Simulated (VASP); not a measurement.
Calculation: PBE GGA, VASP's PBE PAW potentials (set 64) (plane waves; VASP 6.6.1).

The input files of a VASP run:

### POSCAR
```
Cd31InTe32
1
   13.2498873621     0.0000000000     0.0000000000
    0.0000000000    13.2498873621    -0.0000000000
   -0.0000000000    -0.0000000000    13.2498873621
Cd Te In
31 32 1
Direct
  0.5000000000   0.0000000000   0.0000000000
  0.7500000000   0.2500000000   0.0000000000
  0.7500000000   0.0000000000   0.2500000000
  0.0000000000   0.0000000000   0.0000000000
  0.2500000000   0.2500000000   0.0000000000
  0.5000000000   0.5000000000   0.0000000000
  0.7500000000   0.7500000000   0.0000000000
  0.2500000000   0.0000000000   0.2500000000
  0.5000000000   0.2500000000   0.2500000000
  0.7500000000   0.5000000000   0.2500000000
  0.5000000000   0.0000000000   0.5000000000
  0.7500000000   0.2500000000   0.5000000000
  0.7500000000   0.0000000000   0.7500000000
  0.0000000000   0.5000000000   0.0000000000
  0.2500000000   0.7500000000   0.0000000000
  0.0000000000   0.2500000000   0.2500000000
  0.2500000000   0.5000000000   0.2500000000
  0.5000000000   0.7500000000   0.2500000000
  0.0000000000   0.0000000000   0.5000000000
  0.2500000000   0.2500000000   0.5000000000
  0.7500000000   0.7500000000   0.5000000000
  0.2500000000   0.0000000000   0.7500000000
  0.5000000000   0.2500000000   0.7500000000
  0.7500000000   0.5000000000   0.7500000000
  0.0000000000   0.7500000000   0.2500000000
  0.0000000000   0.5000000000   0.5000000000
  0.2500000000   0.7500000000   0.5000000000
  0.0000000000   0.2500000000   0.7500000000
  0.2500000000   0.5000000000   0.7500000000
  0.5000000000   0.7500000000   0.7500000000
  0.0000000000   0.7500000000   0.7500000000
  0.6250000000   0.1250000000   0.1250000000
  0.8750000000   0.3750000000   0.1250000000
  0.8750000000   0.1250000000   0.3750000000
  0.1250000000   0.1250000000   0.1250000000
  0.3750000000   0.3750000000   0.1250000000
  0.6250000000   0.6250000000   0.1250000000
  0.8750000000   0.8750000000   0.1250000000
  0.3750000000   0.1250000000   0.3750000000
  0.6253600000   0.3786060000   0.3780660000
  0.8750000000   0.6250000000   0.3750000000
  0.6250000000   0.1250000000   0.6250000000
  0.8750000000   0.3750000000   0.6250000000
  0.8750000000   0.1250000000   0.8750000000
  0.1250000000   0.6250000000   0.1250000000
  0.3750000000   0.8750000000   0.1250000000
  0.1250000000   0.3750000000   0.3750000000
  0.3758160000   0.6264730000   0.3753110000
  0.6250000000   0.8750000000   0.3750000000
  0.1250000000   0.1250000000   0.6250000000
  0.3759370000   0.3786140000   0.6262780000
  0.6231640000   0.6218400000   0.6263410000
  0.8750000000   0.8750000000   0.6250000000
  0.3750000000   0.1250000000   0.8750000000
  0.6250000000   0.3750000000   0.8750000000
  0.8750000000   0.6250000000   0.8750000000
  0.1250000000   0.8750000000   0.3750000000
  0.1250000000   0.6250000000   0.6250000000
  0.3750000000   0.8750000000   0.6250000000
  0.1250000000   0.3750000000   0.8750000000
  0.3750000000   0.6250000000   0.8750000000
  0.6250000000   0.8750000000   0.8750000000
  0.1250000000   0.8750000000   0.8750000000
  0.4995900000   0.4978740000   0.5029760000
```

KPOINTS:
```
Automatic mesh
0
Gamma
1 1 1
0 0 0
```

INCAR:
```
! general
SYSTEM   =  Cd31InTe32
PREC     =  Normal
ENCUT    =  400
LREAL    =  Auto
LASPH    =  T
ISYM     =  0
NELECT   =  565.0

! electronic loop
EDIFF    =  1E-5
NELM     =  100
NELMIN   =  4
ALGO     =  Fast
LMAXMIX  =  4

! smearing
ISMEAR   =  0
SIGMA    =  0.05

! functional
GGA      =  PE

! spin
ISPIN    =  2
MAGMOM   =  64*0.0156
NUPDOWN  =  1

! ions
IBRION   =  2
NSW      =  60
ISIF     =  2
EDIFFG   =  -0.03

! output
LWAVE    =  F
LCHARG   =  F
LORBIT   =  10
```

POTCAR, in this order: Cd Te In (PBE.64 set). Program: vasp_gam.

Output of the run:

**OSZICAR**
```
       N       E                     dE             d eps       ncg     rms          rms(c)
DAV:   1     0.462361164470E+04    0.46236E+04   -0.23905E+05  1380   0.125E+03
DAV:   2     0.227677458290E+03   -0.43959E+04   -0.42059E+04  1533   0.346E+02
DAV:   3    -0.155764660760E+03   -0.38344E+03   -0.37908E+03  1538   0.103E+02
DAV:   4    -0.164838195008E+03   -0.90735E+01   -0.90335E+01  1488   0.145E+01
DAV:   5    -0.165098743472E+03   -0.26055E+00   -0.26045E+00  1576   0.227E+00    0.279E+01
RMM:   6    -0.158075278496E+03    0.70235E+01   -0.17051E+01  1356   0.651E+00    0.226E+01
RMM:   7    -0.157601917881E+03    0.47336E+00   -0.82472E+00  1356   0.297E+00    0.682E+00
RMM:   8    -0.157595759122E+03    0.61588E-02   -0.49438E-01  1356   0.118E+00    0.226E+00
RMM:   9    -0.157588332726E+03    0.74264E-02   -0.66499E-02  1356   0.376E-01    0.131E+00
RMM:  10    -0.157588258644E+03    0.74082E-04   -0.17541E-02  1377   0.176E-01    0.577E-01
RMM:  11    -0.157588568383E+03   -0.30974E-03   -0.34588E-03  1415   0.947E-02    0.163E-01
RMM:  12    -0.157588913254E+03   -0.34487E-03   -0.61776E-04  1359   0.434E-02    0.823E-02
RMM:  13    -0.157588944055E+03   -0.30802E-04   -0.15510E-04  1167   0.214E-02    0.476E-02
RMM:  14    -0.157588953537E+03   -0.94813E-05   -0.53460E-05  1040   0.103E-02
   1 F= -.15758895E+03 E0= -.15756968E+03  d E =-.157589E+03  mag=     1.0000
       N       E                     dE             d eps       ncg     rms          rms(c)
DAV:   1    -0.157626415807E+03   -0.37472E-01   -0.15627E+01  1440   0.594E+00    0.764E-01
RMM:   2    -0.157635442626E+03   -0.90268E-02   -0.11316E-01  1356   0.553E-01    0.181E-01
RMM:   3    -0.157636713335E+03   -0.12707E-02   -0.15824E-02  1356   0.209E-01    0.136E-01
RMM:   4    -0.157636721508E+03   -0.81730E-05   -0.25133E-03  1361   0.803E-02    0.942E-02
RMM:   5    -0.157636721551E+03   -0.43117E-07   -0.70833E-04  1348   0.405E-02    0.265E-02
RMM:   6    -0.157636732382E+03   -0.10831E-04   -0.10548E-04  1187   0.147E-02    0.174E-02
RMM:   7    -0.157636734144E+03   -0.17629E-05   -0.26554E-05   888   0.745E-03
   2 F= -.15763673E+03 E0= -.15761746E+03  d E =-.477806E-01  mag=     1.0000
       N       E                     dE             d eps       ncg     rms          rms(c)
DAV:   1    -0.157650874613E+03   -0.14142E-01   -0.13619E+01  1400   0.552E+00    0.704E-01
RMM:   2    -0.157658545875E+03   -0.76713E-02   -0.96738E-02  1356   0.514E-01    0.164E-01
RMM:   3    -0.157659632817E+03   -0.10869E-02   -0.13570E-02  1356   0.195E-01    0.127E-01
RMM:   4    -0.157659634036E+03   -0.12189E-05   -0.21368E-03  1362   0.748E-02    0.871E-02
RMM:   5    -0.157659634352E+03   -0.31550E-06   -0.60968E-04  1342   0.379E-02    0.230E-02
RMM:   6    -0.157659642992E+03   -0.86399E-05   -0.89303E-05  1154   0.137E-02
   3 F= -.15765964E+03 E0= -.15764036E+03  d E =-.706895E-01  mag=     1.0000
       N       E                     dE             d eps       ncg     rms          rms(c)
DAV:   1    -0.157614150996E+03    0.45483E-01   -0.54553E+01  1368   0.111E+01    0.141E+00
RMM:   2    -0.157644949443E+03   -0.30798E-01   -0.38831E-01  1356   0.105E+00    0.326E-01
RMM:   3    -0.157649244473E+03   -0.42950E-02   -0.53719E-02  1356   0.396E-01    0.254E-01
RMM:   4    -0.157649273001E+03   -0.28528E-04   -0.81735E-03  1359   0.152E-01    0.183E-01
RMM:   5    -0.157649248084E+03    0.24917E-04   -0.27375E-03  1361   0.801E-02    0.457E-02
RMM:   6    -0.157649285984E+03   -0.37900E-04   -0.41219E-04  1331   0.285E-02    0.326E-02
RMM:   7    -0.157649292976E+03   -0.69921E-05   -0.98055E-05  1163   0.141E-02
   4 F= -.15764929E+03 E0= -.15763001E+03  d E =-.603394E-01  mag=     1.0000
       N       E                     dE             d eps       ncg     rms          rms(c)
DAV:   1    -0.157649443464E+03   -0.15748E-03   -0.23475E+01  1368   0.731E+00    0.941E-01
RMM:   2    -0.157662485940E+03   -0.13042E-01   -0.16601E-01  1356   0.683E-01    0.216E-01
RMM:   3    -0.157664337461E+03   -0.18515E-02   -0.23218E-02  1356   0.259E-01    0.164E-01
RMM:   4    -0.157664338923E+03   -0.14624E-05   -0.36346E-03  1365   0.985E-02    0.118E-01
RMM:   5    -0.157664317919E+03    0.21004E-04   -0.10124E-03  1354   0.497E-02    0.285E-02
RMM:   6    -0.157664331531E+03   -0.13612E-04   -0.15886E-04  1241   0.180E-02    0.193E-02
RMM:   7    -0.157664334177E+03   -0.26455E-05   -0.38048E-05   978   0.890E-03
   5 F= -.15766433E+03 E0= -.15764505E+03  d E =-.753806E-01  mag=     1.0000
       N       E                     dE             d eps       ncg     rms          rms(c)
DAV:   1    -0.157669563823E+03   -0.52323E-02   -0.37168E+00  1400   0.293E+00    0.334E-01
RMM:   2    -0.157671686045E+03   -0.21222E-02   -0.25339E-02  1356   0.267E-01    0.781E-02
RMM:   3    -0.157671991668E+03   -0.30562E-03   -0.35211E-03  1356   0.102E-01    0.649E-02
RMM:   4    -0.157671995105E+03   -0.34368E-05   -0.54225E-04  1359   0.388E-02    0.456E-02
RMM:   5    -0.157671992098E+03    0.30064E-05   -0.14166E-04  1274   0.193E-02    0.110E-02
RMM:   6    -0.157671994144E+03   -0.20458E-05   -0.24901E-05   874   0.716E-03
   6 F= -.15767199E+03 E0= -.15765271E+03  d E =-.765997E-02  mag=     1.0000
       N       E                     dE             d eps       ncg     rms          rms(c)
DAV:   1    -0.157671534349E+03    0.45775E-03   -0.89269E+00  1368   0.454E+00    0.510E-01
RMM:   2    -0.157676655141E+03   -0.51208E-02   -0.60909E-02  1356   0.414E-01    0.119E-01
RMM:   3    -0.157677392446E+03   -0.73730E-03   -0.84511E-03  1356   0.158E-01    0.102E-01
RMM:   4    -0.157677402288E+03   -0.98425E-05   -0.12980E-03  1365   0.603E-02    0.721E-02
RMM:   5    -0.157677395370E+03    0.69180E-05   -0.35441E-04  1331   0.305E-02    0.166E-02
RMM:   6    -0.157677400670E+03   -0.52991E-05   -0.63124E-05  1044   0.113E-02
   7 F= -.15767740E+03 E0= -.15765812E+03  d E =-.130665E-01  mag=     1.0000
       N       E                     dE             d eps       ncg     rms          rms(c)
DAV:   1    -0.157677436002E+03   -0.40631E-04   -0.26123E-01  1464   0.777E-01    0.849E-02
RMM:   2    -0.157677589054E+03   -0.15305E-03   -0.18086E-03  1356   0.711E-02    0.203E-02
RMM:   3    -0.157677611482E+03   -0.22428E-04   -0.25115E-04  1319   0.272E-02    0.196E-02
RMM:   4    -0.157677611802E+03   -0.32019E-06   -0.38193E-05   981   0.104E-02
   8 F= -.15767761E+03 E0= -.15765833E+03  d E =-.132776E-01  mag=     1.0000
       N       E                     dE             d eps       ncg     rms          rms(c)
DAV:   1    -0.157678864441E+03   -0.12530E-02   -0.14702E+00  1368   0.189E+00    0.226E-01
RMM:   2    -0.157679759044E+03   -0.89460E-03   -0.10646E-02  1356   0.177E-01    0.531E-02
RMM:   3    -0.157679891629E+03   -0.13258E-03   -0.14847E-03  1356   0.679E-02    0.450E-02
RMM:   4    -0.157679895132E+03   -0.35032E-05   -0.22190E-04  1348   0.259E-02    0.301E-02
RMM:   5    -0.157679896141E+03   -0.10094E-05   -0.63790E-05  1124   0.133E-02
   9 F= -.15767990E+03 E0= -.15766061E+03  d E =-.228434E-02  mag=     1.0000
       N       E                     dE             d eps       ncg     rms          rms(c)
DAV:   1    -0.157680218968E+03   -0.32384E-03   -0.24859E-01  1448   0.775E-01    0.907E-02
RMM:   2    -0.157680373494E+03   -0.15453E-03   -0.18485E-03  1356   0.734E-02    0.220E-02
RMM:   3    -0.157680397570E+03   -0.24076E-04   -0.26297E-04  1352   0.285E-02    0.205E-02
RMM:   4    -0.157680398552E+03   -0.98177E-06   -0.40007E-05   998   0.110E-02
  10 F= -.15768040E+03 E0= -.15766112E+03  d E =-.278675E-02  mag=     1.0000
```

OUTCAR:
```
------------------------ aborting loop because EDIFF is reached ----------------------------------------
  FORCE on cell =-STRESS in cart. coord.  units (eV):
  Direction    XX          YY          ZZ          XY          YZ          ZX
  --------------------------------------------------------------------------------------
  Total      -16.9448167    -16.9377375    -16.9609656      0.0290869      0.0342533      0.0111266
  in kB      -11.6710760    -11.6662001    -11.6821989      0.0200342      0.0235927      0.0076636
  external PRESSURE =     -11.6731583 kB  Pullay stress =       0.0000000 kB
  volume of cell :     2326.14
      direct lattice vectors                 reciprocal lattice vectors
    13.249887362  0.000000000  0.000000000     0.075472340  0.000000000  0.000000000
     0.000000000 13.249887362  0.000000000     0.000000000  0.075472340  0.000000000
     0.000000000  0.000000000 13.249887362     0.000000000  0.000000000  0.075472340
  FREE ENERGIE OF THE ION-ELECTRON SYSTEM (eV)
  ---------------------------------------------------
  free  energy   TOTEN  =      -157.6803985516 eV

  energy  without entropy=     -157.6418336659  energy(sigma->0) =     -157.66111611

 total charge

# of ion       s       p       d       tot
------------------------------------------
    1        0.449   0.278   9.530  10.258
    2        0.450   0.282   9.530  10.262
    3        0.450   0.281   9.530  10.261
    4        0.450   0.281   9.530  10.262
    5        0.450   0.281   9.530  10.261
    6        0.451   0.284   9.530  10.265
    7        0.450   0.282   9.530  10.262
    8        0.450   0.281   9.530  10.261
    9        0.451   0.281   9.530  10.261
   10        0.451   0.280   9.530  10.261
   11        0.451   0.283   9.530  10.264
   12        0.451   0.281   9.530  10.262
   13        0.450   0.282   9.530  10.262
   14        0.449   0.279   9.530  10.258
   15        0.450   0.282   9.530  10.262
   16        0.450   0.281   9.530  10.261
   17        0.451   0.280   9.530  10.261
   18        0.451   0.280   9.530  10.261
   19        0.449   0.278   9.530  10.257
   20        0.451   0.280   9.530  10.261
   21        0.451   0.281   9.530  10.262
   22        0.450   0.282   9.530  10.262
   23        0.451   0.281   9.530  10.262
   24        0.451   0.281   9.530  10.262
   25        0.450   0.282   9.530  10.262
   26        0.451   0.284   9.530  10.264
   27        0.451   0.281   9.530  10.262
   28        0.450   0.282   9.530  10.262
   29        0.451   0.280   9.530  10.261
   30        0.451   0.281   9.530  10.262
   31        0.450   0.282   9.530  10.262
   32        1.347   2.032   0.017   3.395
   33        1.347   2.032   0.017   3.396
   34        1.347   2.032   0.017   3.396
   35        1.347   2.034   0.017   3.397
   36        1.347   2.035   0.017   3.399
   37        1.347   2.036   0.017   3.400
   38        1.347   2.034   0.017   3.397
   39        1.347   2.035   0.017   3.399
   40        1.353   2.020   0.016   3.390
   41        1.347   2.035   0.017   3.399
   42        1.347   2.036   0.017   3.400
   43        1.347   2.036   0.017   3.400
   44        1.347   2.034   0.017   3.397
   45        1.347   2.032   0.017   3.396
   46        1.347   2.032   0.017   3.396
   47        1.347   2.035   0.017   3.399
   48        1.354   2.019   0.016   3.389
   49        1.347   2.035   0.017   3.399
   50        1.347   2.032   0.017   3.396
   51        1.354   2.019   0.016   3.389
   52        1.354   2.019   0.016   3.389
   53        1.347   2.032   0.017   3.396
   54        1.347   2.032   0.017   3.396
   55        1.347   2.036   0.017   3.400
   56        1.347   2.032   0.017   3.396
   57        1.347   2.032   0.017   3.396
   58        1.347   2.036   0.017   3.400
   59        1.347   2.036   0.017   3.400
   60        1.347   2.032   0.017   3.396
   61        1.347   2.036   0.017   3.400
   62        1.347   2.032   0.017   3.396
   63        1.347   2.034   0.017   3.397
   64        1.171   1.144   0.162   2.477
--------------------------------------------------
tot         58.266  74.882 296.122 429.269

 magnetization (x)

# of ion       s       p       d       tot
------------------------------------------
    1       -0.001   0.000   0.002   0.002
    2       -0.001   0.000   0.002   0.002
    3       -0.001   0.000   0.002   0.002
    4       -0.001   0.000   0.002   0.002
    5       -0.001   0.000   0.002   0.002
    6       -0.001   0.000   0.002   0.002
    7       -0.001   0.000   0.002   0.002
    8       -0.001   0.000   0.002   0.002
    9       -0.001   0.000   0.002   0.002
   10       -0.001   0.000   0.002   0.002
   11       -0.001   0.000   0.002   0.002
   12       -0.001   0.000   0.002   0.002
   13       -0.001   0.000   0.002   0.002
   14       -0.001   0.000   0.002   0.002
   15       -0.001   0.000   0.002   0.002
   16       -0.001   0.000   0.002   0.002
   17       -0.001   0.000   0.002   0.002
...
```
(Selected blocks of OUTCAR.)

**CONTCAR**
```
Cd31InTe32
   1.00000000000000
    13.2498873621000008    0.0000000000000000    0.0000000000000000
     0.0000000000000000   13.2498873621000008    0.0000000000000000
     0.0000000000000000    0.0000000000000000   13.2498873621000008
  Cd              Te              In
    31    32     1
Direct
     0.5000161110186727    0.0001364333307280    0.0000772692655889
     0.7502131985632805    0.2496554451733031    0.9998477296407963
     0.7501935411936775    0.9996667213566252    0.2498127961658425
     0.9999844960905518    0.9999724331626044    0.9999932726914170
     0.2499086133640470    0.2498139882111747    0.0004461719003485
     0.4999252702259843    0.4998962280125546    0.0000872090107446
     0.7502165786542767    0.7502373804851505    0.0002993618575477
     0.2498713323955575    0.0004607272920913    0.2498842266736324
     0.4981202294978904    0.2491590449323795    0.2491656943925857
     0.7517962679498202    0.5028727805823412    0.2483263862353839
     0.4999314478270626    0.9999884556306826    0.4999326416808325
     0.7516264990320978    0.2483326138805848    0.5027067689945970
     0.7502035895040037    0.0002895691035033    0.7501910861673338
     0.9999712707338007    0.4999840750487470    0.0001277022942376
     0.2496936132579293    0.7502786322979367    0.9998576632578449
     0.0003834045162765    0.2498334699851183    0.2498590519723895
     0.2486745575132715    0.4977772855227276    0.2486652628177551
     0.5028358247421968    0.7518154649651780    0.2482548549000708
     0.9999276425419067    0.0000318036242385    0.5000343094621972
     0.2486688595441593    0.2486724327793449    0.4977725734500582
     0.7510840481386084    0.7510368816712306    0.4980293169802635
     0.2497480327567099    0.9997051540980638    0.7502286855672397
     0.5027275273672080    0.2482657101719081    0.7517291172998457
     0.7519217274531886    0.4970116727062685    0.7520134557181891
     0.9997159461218142    0.7502278809707464    0.2498091153795049
     0.9999961954797069    0.4999313851320868    0.4999056138612508
     0.2483137513219865    0.7517419389948284    0.5026816905719717
     0.9997636645142335    0.2496826480359724    0.7502222984829406
     0.2477422514119417    0.5033033514743811    0.7522940734218639
     0.4972368994478014    0.7518520017934359    0.7518056913986236
     0.0002172210343820    0.7503187741329705    0.7502012418867636
     0.6250007290775624    0.1255340330627476    0.1256100595795742
     0.8746356616590880    0.3748929253061904    0.1253813261742205
     0.8746285229127826    0.1254081878512525    0.3749389495129807
     0.1249659410092112    0.1249801630925175    0.1249785286351090
     0.3752363637522738    0.3751515884254989    0.1247792149610988
     0.6248633643692075    0.6249145152593263    0.1244942391286859
     0.8750123518229344    0.8750145756829312    0.1249827285632426
     0.3752178556444856    0.1248007166412163    0.3751578997591643
     0.6246580079461467    0.3759112091490395    0.3759369784533613
     0.8753848834229534    0.6250183274317919    0.3753186425967986
     0.6248781971695770    0.1245570123370816    0.6249186485737850
     0.8755436772223097    0.3750544983181238    0.6248971219594216
     0.8750209878177910    0.1249845057296852    0.8750306308372648
     0.1253690101457655    0.6251186443119264    0.1254643503004827
     0.3748678172131646    0.8747336183539640    0.1253483952580626
     0.1247174320666358    0.3751545031029714    0.3751750971326429
     0.3754776817102505    0.6248085915996954    0.3755893212941166
     0.6249901228640987    0.8752961896861131    0.3753196530759137
     0.1253413473328774    0.1253332717384534    0.6250865212235694
     0.3749929968189868    0.3755531081082784    0.6253750118000091
     0.6245981438053307    0.6243982206552973    0.6252084294694431
     0.8744513799391991    0.8745161912420739    0.6250512104272395
     0.3748905455446516    0.1252971177493248    0.8747264018521330
     0.6248370047354014    0.3750303533173853    0.8755883065817810
     0.8747967539576745    0.6251116041486258    0.8748031684877560
     0.1252963101094293    0.8747496753183091    0.3749185311185042
     0.1243674269558751    0.6250597205045740    0.6247669628714059
     0.3751013350923720    0.8754469231394174    0.6249382957900247
     0.1251555701426459    0.3748504483610132    0.8748882256833004
     0.3752154966607276    0.6250372249782982    0.8756715521742948
     0.6250942189383409    0.8747741239376392    0.8747934557387812
     0.1249786745723992    0.8750122302759187    0.8750266257765648
     0.4996515743538070    0.4999505966244068    0.5005451818095979
```

The cell is charged, with a uniform compensating background. The supercell is sampled at Γ alone, which is coarse: total energies, pressure and levels can be off, energies of defects by several tenths of an eV.

The cell is a supercell with a defect, built from CdTe (zinc blende): In_Cd, charge +2. Indium on a cadmium site is a donor that is already ionised at +1. The second electron taken out leaves a hole in the host's valence band, spread over all the Te atoms with no moment on In, so this isn't a localised charge state of the defect. The energy holds no correction for the charge's periodic images, and the pressure of a charged cell isn't that of the material.
